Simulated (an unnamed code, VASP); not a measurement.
## WSe2 (2H-WSe2 monolayer): VASP beside the unnamed code

Wanted: the spread between two codes on one cell, functional and k mesh.

Main program and level: unnamed code; plane waves, with VASP 6.6.1 beside it; band structure at PBE with D3(BJ), band structure at PBE with D3(BJ), spin-orbit coupling and single point at PBE with D3(BJ).

## 1. Set-up

The cell holds 3 atoms: 1 W and 2 Se. Cell: a = 3.279 Å, b = 3.279 Å, c = 22.000 Å, α = 90.0°, β = 90.0°, γ = 120.0°. Vacuum lies along c.

## 2. The unnamed code: band structure, PBE with D3(BJ)

The unnamed code runs on its default PAW (the set named soft_2) files.

Levels along a path test the potential and the projectors away from the mesh points.

Contents of input.yaml:

```yaml
crystal:
  lattice:
    - [3.2786754056, 0.0, 0.0]
    - [-1.6393377028, 2.839416192, 0.0]
    - [0.0, 0.0, 22.0]
  atoms:
    - { symbol: W, position: [0.3333333333, 0.6666666667, 0.5] }
    - { symbol: Se, position: [0.6666666667, 0.3333333333, 0.423397475] }
    - { symbol: Se, position: [0.6666666667, 0.3333333333, 0.576602525] }
hamiltonian:
  xc: pbe
  pseudopotentials: { kind: paw }
  dispersion: d3bj
kpoints:
  mp_grid: { grid: [12, 12, 1] }
  band_path:
    path:
      - [0.0, 0.0, 0.0]
      - [0.03846, 0.0, 0.0]
      - [0.07692, 0.0, 0.0]
      - [0.15385, 0.0, 0.0]
      - [0.19231, 0.0, 0.0]
      - [0.26923, 0.0, 0.0]
      - [0.30769, 0.0, 0.0]
      - [0.34615, 0.0, 0.0]
      - [0.42308, 0.0, 0.0]
      - [0.46154, 0.0, 0.0]
      - [0.5, 0.0, 0.0]
      - [0.48718, 0.02564, 0.0]
      - [0.47436, 0.05128, 0.0]
      - [0.44872, 0.10256, 0.0]
      - [0.4359, 0.12821, 0.0]
      - [0.41026, 0.17949, 0.0]
      - [0.39744, 0.20513, 0.0]
      - [0.37179, 0.25641, 0.0]
      - [0.35897, 0.28205, 0.0]
      - [0.34615, 0.30769, 0.0]
      - [0.33333, 0.33333, 0.0]
      - [0.30769, 0.30769, 0.0]
      - [0.25641, 0.25641, 0.0]
      - [0.23077, 0.23077, 0.0]
      - [0.20513, 0.20513, 0.0]
      - [0.17949, 0.17949, 0.0]
      - [0.15385, 0.15385, 0.0]
      - [0.12821, 0.12821, 0.0]
      - [0.07692, 0.07692, 0.0]
      - [0.05128, 0.05128, 0.0]
      - [0.0, 0.0, 0.0]
    npoints: 1
scf:
  occupations: { method: gaussian, width: 0.03 }
  n_extra_bands: 7
efield:
  axis: 3
  dipole_correction: true
  ramp_width: 0.04
output:
  forces: true
  eigenvalues: true
```

The run is started by

```
dft run input.yaml --threads 4 --pin off --max-ram 9216MiB --backend cpu --events-out ev --progress --plain --runs-dir out
```

Numbers of over 12 decimals in the logs are rounded to 6 here.

The program printed:

```text
scf.n_extra_bands = 7 over 23 filled bands (N_el = 46.0): the run solves 30 bands
Engine: dft, aarch64-unknown-linux-gnu
Pseudopotentials: kind: paw
Pseudopotential: W, paw, valence charge 14, recommended cutoff 420 eV (normal), W.paw
Pseudopotential: Se, paw, valence charge 16, recommended cutoff 420 eV (normal), Se.paw
Functional definition: PBE
  parameter kappa = 0.804
  parameter beta = 0.066725
  exchange = pbe_x(kappa = kappa, mu = beta*pi^2/3)
  correlation = pbe_c(beta = beta)
Crystal: 3 atoms, lattice volume = 204.810 Å³
Basis set: ecut = 420 eV, 4069 PW (Γ), exchange–correlation on 48×48×300 points (8 copies of the dense FFT grid, shifted against one another)
Bands: 30, of which v1, the nominal top of the filled ones, is band 23 counted from 1 (22 counted from 0)
Symmetry: 6 space group operations
k-points: 19 of 144 (time reversal used)
Non-local potential: W, projectors of the file, l = 0: 3, l = 1: 2, l = 2: 2, l = 3: 1
Non-local potential: Se, projectors of the file, l = 0: 2, l = 1: 2, l = 2: 3, l = 3: 1
PAW form: soft (Blöchl's): semilocal exchange-correlation on the pseudo side does not see the compensation charge
PAW one-centre angular grid: W, 590 points (default); XC on 64 Gauss nodes
PAW one-centre angular grid: Se, 590 points (default); XC on 64 Gauss nodes
Initial density: superposition of atomic densities (neutral atoms: chi_scale 0, normalization atom), corrected by the library's trained network
Initial wavefunctions: pseudopotential atomic-orbital guess
Functional: x = pbe(κ = 0.804, μ = 0.219515), c = pbe(β = 0.066725)
SCF iter   1: F=—  HF=-21325.654802 eV  |F-HF|=—  |Δ(HF+E_count)|=         —  Δρ=2.58e-3  dr2=4.89e-3  ethr=1.77e-3  p=0.000 e·Å  D=9.29e-14 V/Å  ΔV_dip=-0.00 eV  dr2_dipole=5.29e-9  V_vac-E_F(+/−)=4.26/4.26 eV  ⟨swp⟩=9.7  Hψ=2907  notcnv=0  defer=1
efield: sawtooth ramp at fractional position 0.9800 (placed from the atoms, in the widest stretch of the axis that holds none; the zero of the levels goes with the place), width 0.0400; the density the first Hamiltonian is built on has a dipole p = 0.000 e·Å; the dipole correction subtracts the counter field D = 9.29e-14 V/Å, which shifts the + side's vacuum level by -0.00 eV against the − side's; the planar-averaged density in the ramp window peaks in size at 1.5e-5 e/Å³
preconditioner: auto → none  [insulator: Δε(μ)=1.661 eV  Ē_g=9.747 eV  σ=0.030 eV  W_gap=1.00  n_scr=14 (ndim 8)  ℏωp=11.0 eV  f_vac=0.688  D(μ)=0.00/eV (n_scr^D=0)  ε∞_Penn≈2.3]
SCF iter   2: F=—  HF=-21325.659536 eV  |F-HF|=—  |Δ(HF+E_count)|=   4.73e-3  Δρ=1.48e-3  dr2=5.35e-3  ethr=1.06e-5  p=-0.000 e·Å  D=-4.83e-5 V/Å  ΔV_dip=0.00 eV  dr2_dipole=2.19e-7  V_vac-E_F(+/−)=4.19/4.19 eV  ⟨swp⟩=2.6  Hψ=1055  notcnv=0  defer=49
SCF iter   3: F=—  HF=-21325.661657 eV  |F-HF|=—  |Δ(HF+E_count)|=   2.12e-3  Δρ=1.32e-3  dr2=9.87e-3  ethr=1.06e-5  p=0.000 e·Å  D=1.82e-4 V/Å  ΔV_dip=-0.00 eV  dr2_dipole=2.40e-6  V_vac-E_F(+/−)=4.29/4.30 eV  ⟨swp⟩=2.0  Hψ=740  notcnv=0  defer=49
SCF iter   4: F=—  HF=-21325.660578 eV  |F-HF|=—  |Δ(HF+E_count)|=   1.08e-3  Δρ=7.40e-4  dr2=5.24e-4  ethr=1.06e-5  p=-0.000 e·Å  D=-1.23e-4 V/Å  ΔV_dip=0.00 eV  dr2_dipole=1.02e-6  V_vac-E_F(+/−)=4.24/4.24 eV  ⟨swp⟩=2.0  Hψ=711  notcnv=0  defer=49
SCF iter   5: F=—  HF=-21325.661299 eV  |F-HF|=—  |Δ(HF+E_count)|=   7.20e-4  Δρ=1.74e-4  dr2=7.26e-4  ethr=1.14e-6  p=0.002 e·Å  D=1.65e-3 V/Å  ΔV_dip=-0.04 eV  dr2_dipole=1.97e-4  V_vac-E_F(+/−)=4.21/4.24 eV  ⟨swp⟩=2.1  Hψ=736  notcnv=0  defer=49
SCF iter   6: F=—  HF=-21325.661226 eV  |F-HF|=—  |Δ(HF+E_count)|=   7.23e-5  Δρ=4.50e-5  dr2=9.95e-6  ethr=1.14e-6  p=-0.000 e·Å  D=-1.51e-4 V/Å  ΔV_dip=0.00 eV  dr2_dipole=1.25e-6  V_vac-E_F(+/−)=4.23/4.22 eV  ⟨swp⟩=2.0  Hψ=575  notcnv=0  defer=49
SCF iter   7: F=—  HF=-21325.661191 eV  |F-HF|=—  |Δ(HF+E_count)|=   3.53e-5  Δρ=2.05e-5  dr2=6.62e-7  ethr=2.16e-8  p=-0.000 e·Å  D=-1.76e-5 V/Å  ΔV_dip=0.00 eV  dr2_dipole=3.84e-8  V_vac-E_F(+/−)=4.23/4.23 eV  ⟨swp⟩=2.0  Hψ=665  notcnv=0  defer=49
SCF iter   8: F=—  HF=-21325.661191 eV  |F-HF|=—  |Δ(HF+E_count)|=   3.02e-7  Δρ=4.32e-6  dr2=1.86e-7  ethr=1.44e-9  p=0.000 e·Å  D=9.25e-6 V/Å  ΔV_dip=-0.00 eV  dr2_dipole=3.18e-8  V_vac-E_F(+/−)=4.23/4.23 eV  ⟨swp⟩=2.6  Hψ=1030  notcnv=0  defer=49
SCF iter   9: F=-21325.661191 eV  HF=-21325.661191 eV  |F-HF|=2.24e-8  |Δ(HF+E_count)|=   3.22e-8  Δρ=1.79e-6  dr2=1.73e-8  ethr=2.17e-10  p=0.000 e·Å  D=3.14e-6 V/Å  ΔV_dip=-0.00 eV  dr2_dipole=2.93e-9  V_vac-E_F(+/−)=4.23/4.23 eV  ⟨swp⟩=12.3  Hψ=2499  notcnv=0
SCF 1 converged in 9 iterations: F = -21325.661191 eV  dr2 = 1.73e-8
  greatest PAW one-centre occupation: 1.000 electrons in one spin orbital (limit 2), on the Se atom at site 2 (counted from 0), in its partial waves of l = 2
NSCF: frozen V_eff on 31 k-points
efield: sawtooth ramp at fractional position 0.9800 (kept from the solve that this one continues, or follows in the run), width 0.0400; the density the first Hamiltonian is built on has a dipole p = 0.000 e·Å; the dipole correction subtracts the counter field D = 3.14e-6 V/Å, which shifts the + side's vacuum level by -0.00 eV against the − side's; the planar-averaged density in the ramp window peaks in size at 1.2e-5 e/Å³
SCF converged after 9 iterations
Free energy (F): -21325.661191 eV
Harris-Foulkes:  -21325.661191 eV  (|F-HF|=2.24e-8)
Internal energy: -21325.661191 eV  (E = F + TS)
E sigma→0 (E₀):  -21325.661191 eV
Fermi energy:    1.029442 eV
Dipole field:    D = -0.000069 V/Å  (p = -0.000078 e·Å, saw-weighted, corrected)
Work function:   Φ+ = 4.2286 eV   Φ− = 4.2271 eV
Levels:          The Fermi level and band energies are counted from a zero that moves with the ramp; work functions are not
--- Per-component energies (eV) ---
  E_band       = -1413.487627
  E_kinetic    = 689.279843
  E_local      = -49426.854552  (includes V_loc(G=0)·N_el)
  E_nonlocal   = -1189.951189
  E_hartree    = 24319.211150
  E_xc         = -476.311872
  E_vxc        = -436.452938  (∫ρ·V_xc dr)
  E_paw        = -12385.546184  (= ΣΔE_a)
  E_vpaw       = 312.067683  (= ΣTr[D̂ρ^β])
  E_aug_tail   = -0.001259  (compensation charges beyond the density's cutoff)
  E_efield     = 0.000000  (sawtooth field / dipole correction)
  E_vefield    = 0.000000  (∫n·V_field dr)
  E_ewald      = 17145.529806
  E_disp       = -1.016936  (pairwise vdW)
  E_smearing   = -0.000000  (= −TS)
  E_closure    = 0.000000  (closes the sum)
  Σ components = -21325.661191   (vs F -21325.661191, Δ=0.00e0)
--- Forces (eV/Å), atoms counted from 1 ---
  atom   1  W      0.00000000    -0.00000000     0.00003054
  atom   2  Se    -0.00000000     0.00000000    -0.03504973
  atom   3  Se     0.00000000     0.00000000     0.03503428
  max |Σ_I F_I| component: 1.51e-5 eV/Å
--- Band table (eV; the first three rows and the last of 19) ---
  k-point 0: bands = [... 19 lower, -2.0772, -0.9499, -0.9499, -0.2395, 3.2176, 3.2176, 3.3682, 3.3682, ... 3 higher]
  k-point 1: bands = [... 19 lower, -1.9835, -1.1305, -0.9423, -0.2616, 2.8992, 2.9717, 3.2307, 3.3988, ... 3 higher]
  k-point 2: bands = [... 19 lower, -1.6979, -1.5521, -1.1327, -0.4145, 2.2862, 2.7734, 2.9227, 3.8011, ... 3 higher]
  k-point 18: bands = [... 19 lower, -3.5428, -3.1415, -2.2108, 0.2052, 1.9017, 2.9750, 3.7486, 5.2392, ... 3 higher]
```

Run time: 7.7 s. Hardware: 4 threads of Arm Neoverse N1, shared host; peak memory 0.51 GiB.

## 3. VASP: band structure, PBE with D3(BJ)

The same cell, functional, mesh and smearing now go to VASP, with its own data sets and cutoff.

Lines of VASP's logs that name or quote its potential files are left out.

Contents of INCAR:

```
SYSTEM = WSe2
PREC = Normal
ENCUT = 350
EDIFF = 1E-06
NELM = 120
ISMEAR = 0
SIGMA = 0.03
LREAL = .FALSE.
ALGO = Fast
GGA = PE
IVDW = 12
NBANDS = 15
LASPH = .TRUE.
LORBIT = 11
LWAVE = .FALSE.
LCHARG = .TRUE.
IDIPOL = 3
LDIPOL = .TRUE.
DIPOL = 0.5 0.5 0.5
LVHAR = .TRUE.
LVACPOTAV = .TRUE.
NEDOS = 1500
LELF = .TRUE.
```

Contents of POSCAR:

```
WSe2
1.0
    3.2786754056      0.0000000000      0.0000000000
   -1.6393377028      2.8394161920      0.0000000000
    0.0000000000      0.0000000000     22.0000000000
W Se
1 2
Direct
    0.3333333333      0.6666666667      0.5000000000
    0.6666666667      0.3333333333      0.4233974750
    0.6666666667      0.3333333333      0.5766025250
```

Contents of KPOINTS:

```
Automatic mesh
0
Gamma
12 12 1
0 0 0
```

Contents of KPOINTS_OPT:

```
Line mode
14
Line-mode
Reciprocal
  0.00000000   0.00000000   0.00000000 GAMMA
  0.50000000   0.00000000   0.00000000 M

  0.50000000   0.00000000   0.00000000 M
  0.33333333   0.33333333   0.00000000 K

  0.33333333   0.33333333   0.00000000 K
  0.00000000   0.00000000   0.00000000 GAMMA
```

PAW data sets: W and Se (PBE family, release 64).

The run is started by

```
mpirun -np 4 vasp_std
```

The program printed:

```text
[banner, memory and clock lines left out]
running    4 mpi-ranks, on    1 nodes
 distrk:  each k-point on    4 cores,    1 groups
 distr:  one band on    1 cores,    4 groups

 POSCAR found type information on POSCAR W Se
 POSCAR found :  2 types and       3 ions
 LDA part: xc-table for (Slater+PW92), standard interpolation
|                                                                             |
|           W    W    AA    RRRRR   N    N  II  N    N   GGGG   !!!           |
|           W    W   A  A   R    R  NN   N  II  NN   N  G    G  !!!           |
|           W    W  A    A  R    R  N N  N  II  N N  N  G       !!!           |
|           W WW W  AAAAAA  RRRRR   N  N N  II  N  N N  G  GGG   !            |
|           WW  WW  A    A  R   R   N   NN  II  N   NN  G    G                |
|           W    W  A    A  R    R  N    N  II  N    N   GGGG   !!!           |
|                                                                             |
|     The number of bands has been changed from the values supplied in        |
|     The orbitals not found in the WAVECAR file will be initialized with     |
|     random numbers, which is usually adequate. For correlated               |
|     calculations, however, you should redo the groundstate calculation.     |
|     I found NBANDS = 15. Now, NBANDS = 16.                                  |
|                                                                             |

 POSCAR, INCAR and KPOINTS ok, starting setup
 FFT: planning ... GRIDC
 FFT: planning ... GRID_SOFT
 FFT: planning ... GRID
 WAVECAR not read
 entering main loop
       N       E                     dE             d eps       ncg     rms          rms(c)
DAV:   1     0.102205007945E+03    0.10221E+03   -0.49362E+03   608   0.606E+02
DAV:   2    -0.111487286186E+02   -0.11335E+03   -0.10431E+03   872   0.145E+02
DAV:   3    -0.224976186920E+02   -0.11349E+02   -0.11239E+02   872   0.549E+01
DAV:   4    -0.226941366368E+02   -0.19652E+00   -0.19588E+00   720   0.877E+00
DAV:   5    -0.226976944165E+02   -0.35578E-02   -0.35571E-02   864   0.104E+00    0.224E+01
RMM:   6    -0.218788920534E+02    0.81880E+00   -0.18206E+00   680   0.668E+00    0.816E+00
RMM:   7    -0.216968656692E+02    0.18203E+00   -0.54325E-01   683   0.427E+00    0.562E+00
RMM:   8    -0.216640232928E+02    0.32842E-01   -0.29216E-01   730   0.296E+00    0.949E-01
RMM:   9    -0.216604796366E+02    0.35437E-02   -0.33889E-02   718   0.161E+00    0.120E+00
RMM:  10    -0.216604502472E+02    0.29389E-04   -0.74017E-03   746   0.374E-01    0.963E-01
RMM:  11    -0.216601756734E+02    0.27457E-03   -0.19875E-03   766   0.233E-01    0.482E-01
RMM:  12    -0.216600269471E+02    0.14873E-03   -0.51656E-04   766   0.117E-01    0.221E-01
RMM:  13    -0.216601202655E+02   -0.93318E-04   -0.17199E-04   781   0.611E-02    0.725E-02
RMM:  14    -0.216605207162E+02   -0.40045E-03   -0.14002E-04   770   0.539E-02    0.787E-02
RMM:  15    -0.216605928405E+02   -0.72124E-04   -0.28733E-05   791   0.229E-02    0.783E-02
RMM:  16    -0.216607034853E+02   -0.11064E-03   -0.12844E-05   734   0.151E-02    0.259E-02
RMM:  17    -0.216607413984E+02   -0.37913E-04   -0.34150E-06   630   0.832E-03    0.167E-02
RMM:  18    -0.216607706287E+02   -0.29230E-04   -0.19335E-06   626   0.518E-03    0.351E-03
RMM:  19    -0.216607723212E+02   -0.16925E-05   -0.36641E-07   487   0.250E-03    0.273E-03
RMM:  20    -0.216607741278E+02   -0.18066E-05   -0.11826E-07   432   0.168E-03    0.418E-03
RMM:  21    -0.216607745496E+02   -0.42180E-06   -0.31380E-08   318   0.115E-03
|                                                                             |
|           W    W    AA    RRRRR   N    N  II  N    N   GGGG   !!!           |
|           W    W   A  A   R    R  NN   N  II  NN   N  G    G  !!!           |
|           W    W  A    A  R    R  N N  N  II  N N  N  G       !!!           |
|           W WW W  AAAAAA  RRRRR   N  N N  II  N  N N  G  GGG   !            |
|           WW  WW  A    A  R   R   N   NN  II  N   NN  G    G                |
|           W    W  A    A  R    R  N    N  II  N    N   GGGG   !!!           |
|                                                                             |
|     Did not find any points to average over, which means that no vacuum     |
|     field-free region was found. Please increase the size of  your cell     |
|     in the dimension of the dipole correction to obtain accurate            |
|     workfunction values.                                                    |
|                                                                             |

   1 F= -.22677603E+02 E0= -.22677603E+02  d E =-.234426E-11
 Start KPOINTS_OPT (optional k-point list driver)
k-point batch [1-19\42]
       N       E                     dE             ncg
DAV:   1    -0.260388994380E+03   -0.61906E+04      616
DAV:   2    -0.228596617841E+04   -0.20256E+04      904
DAV:   3    -0.248948033580E+04   -0.20351E+03      840
DAV:   4    -0.249305072724E+04   -0.35704E+01      696
DAV:   5    -0.249312106203E+04   -0.70335E-01      800
DAV:   6    -0.249312355415E+04   -0.24921E-02      784
DAV:   7    -0.249312366471E+04   -0.11056E-03      872
DAV:   8    -0.249312366719E+04   -0.24789E-05      672
DAV:   9    -0.249312366736E+04   -0.17239E-06      592
[...]
k-point batch [39-42\42]
       N       E                     dE             ncg
DAV:   1     0.702802010221E+04   -0.17550E+03      128
DAV:   2     0.666996164860E+04   -0.35806E+03      176
DAV:   3     0.662433562031E+04   -0.45626E+02      176
DAV:   4     0.662325579076E+04   -0.10798E+01      160
DAV:   5     0.662323401261E+04   -0.21778E-01      160
DAV:   6     0.662323325517E+04   -0.75744E-03      144
DAV:   7     0.662323323607E+04   -0.19103E-04      192
DAV:   8     0.662323323494E+04   -0.11311E-05      120
DAV:   9     0.662323323486E+04   -0.74634E-07      136
```

OUTCAR, selected parts (step 3):

```text
ion  position               nearest neighbor table
   1  0.333  0.667  0.500-   2 2.53   3 2.53   2 2.53   3 2.53   2 2.53   3 2.53
   2  0.667  0.333  0.423-   1 2.53   1 2.53   1 2.53
   3  0.667  0.333  0.577-   1 2.53   1 2.53   1 2.53

  LATTYP: Found a hexagonal cell.
 ALAT       =     3.2786754056
 C/A-ratio  =     6.7100268488

 Subroutine GETGRP returns: Found 12 space group operations
 (whereof 12 operations were pure point group operations)

The static configuration has the point symmetry D_3h.

 Found     19 irreducible k-points:

   k-points           NKPTS =     19   k-points in BZ     NKDIM =     19   number of bands    NBANDS=     16

   dimension x,y,z NGX =    16 NGY =   16 NGZ =  108
   dimension x,y,z NGXF=    32 NGYF=   32 NGZF=  216

   ENCUT  =  350.0 eV  25.72 Ry    5.07 a.u.   5.00  5.00 33.56*2*pi/ulx,y,z

   NELECT =      18.0000    total number of electrons

 k-points in reciprocal lattice and weights: Automatic mesh
   0.00000000  0.00000000  0.00000000       0.007
   0.08333333 -0.00000000  0.00000000       0.042
   0.16666667  0.00000000  0.00000000       0.042
   0.25000000  0.00000000  0.00000000       0.042
   0.33333333  0.00000000  0.00000000       0.042
   0.41666667  0.00000000  0.00000000       0.042
   0.50000000  0.00000000  0.00000000       0.021
   0.08333333  0.08333333  0.00000000       0.042
   0.16666667  0.08333333  0.00000000       0.083
[...]
0.33333333  0.25000000  0.00000000       0.083
   0.33333333  0.33333333  0.00000000       0.014

 dipolmoment           0.000000      0.000000      0.000000 electrons x Angstroem

 average (electrostatic) potential at core
       1 -47.8075       2 -60.3246       3 -60.3246

 E-fermi :  -1.9424

 k-point     1 :       0.0000    0.0000    0.0000
  band No.  band energies     occupation
    ...
      5      -4.3621      2.00000
      6      -4.3392      2.00000
      7      -3.2247      2.00000
      8      -3.2247      2.00000
      9      -2.5216      2.00000
     10       0.9490      0.00000
     11       0.9490      0.00000
     12       1.1003      0.00000
     13       1.1003      0.00000
     14       2.2084      0.00000
    ...

 k-point     2 :       0.0833   -0.0000    0.0000
  band No.  band energies     occupation
    ...
      5      -4.5545      2.00000
      6      -4.2587      2.00000
      7      -3.4045      2.00000
      8      -3.2127      2.00000
      9      -2.5437      2.00000
     10       0.6286      0.00000
     11       0.6976      0.00000
     12       0.9617      0.00000
     13       1.1276      0.00000
     14       2.5139      0.00000
    ...

 k-point     3 :       0.1667    0.0000    0.0000
  band No.  band energies     occupation
    ...
      5      -5.0562      2.00000
      6      -3.9723      2.00000
      7      -3.8248      2.00000
      8      -3.3967      2.00000
      9      -2.6957      2.00000
     10       0.0111      0.00000
     11       0.4895      0.00000
     12       0.6496      0.00000
     13       1.5235      0.00000
     14       2.9586      0.00000
    ...

 Edisp (eV)   -1.01683

  Total       0.00022     0.00022    -0.09779     0.00000     0.00000    -0.00000
  in kB       0.00171     0.00171    -0.76502     0.00000     0.00000    -0.00000
  external pressure =       -0.25 kB  Pullay stress =        0.00 kB

  energy-cutoff  :      350.00
  volume of cell :      204.81
      direct lattice vectors                 reciprocal lattice vectors
     3.278675406  0.000000000  0.000000000     0.305001220  0.176092537  0.000000000
    -1.639337703  2.839416192  0.000000000     0.000000000  0.352185073  0.000000000
     0.000000000  0.000000000 22.000000000     0.000000000  0.000000000  0.045454545

 POSITION                                       TOTAL-FORCE (eV/Angst)
 -----------------------------------------------------------------------------------
     -0.00000      1.89294     11.00000         0.000000      0.000000      0.000000
      1.63934      0.94647      9.31474        -0.000000     -0.000000      0.008614
      1.63934      0.94647     12.68526        -0.000000      0.000000     -0.008614
 -----------------------------------------------------------------------------------
    total drift:                                0.000001     -0.000001      0.000000

  FREE ENERGIE OF THE ION-ELECTRON SYSTEM (eV)
  ---------------------------------------------------
  free  energy   TOTEN  =       -22.6776034554 eV

  energy  without entropy=      -22.6776034554  energy(sigma->0) =      -22.67760346

 vacuum level on the upper side and lower side of the slab         2.989         2.989

 total charge
# of ion       s       p       d       tot
------------------------------------------
    1        0.537   0.624   4.200   5.361
    2        1.475   2.352   0.068   3.895
    3        1.475   2.352   0.068   3.895
--------------------------------------------------
tot          3.487   5.327   4.336  13.150

[... 3 further parts left out ...]
```

This run has no spin polarisation, although W can carry a moment. The data set W keeps the semicore shell frozen, which is cheaper and a little less accurate.

[end of part 1 of 2]

[Lines on the potential files, build, host, timing and source positions are cut from VASP's logs without a mark.]

[Logs are printed without paths, hosts, clocks, repeated set-up lines and the standing remarks that a program may print on its own settings, such as how far it seeks lower states.]

[Hosts, paths, dates, database ids (printed as entryN), source tags and the programs' standing remarks are cut or masked in the printed files.]
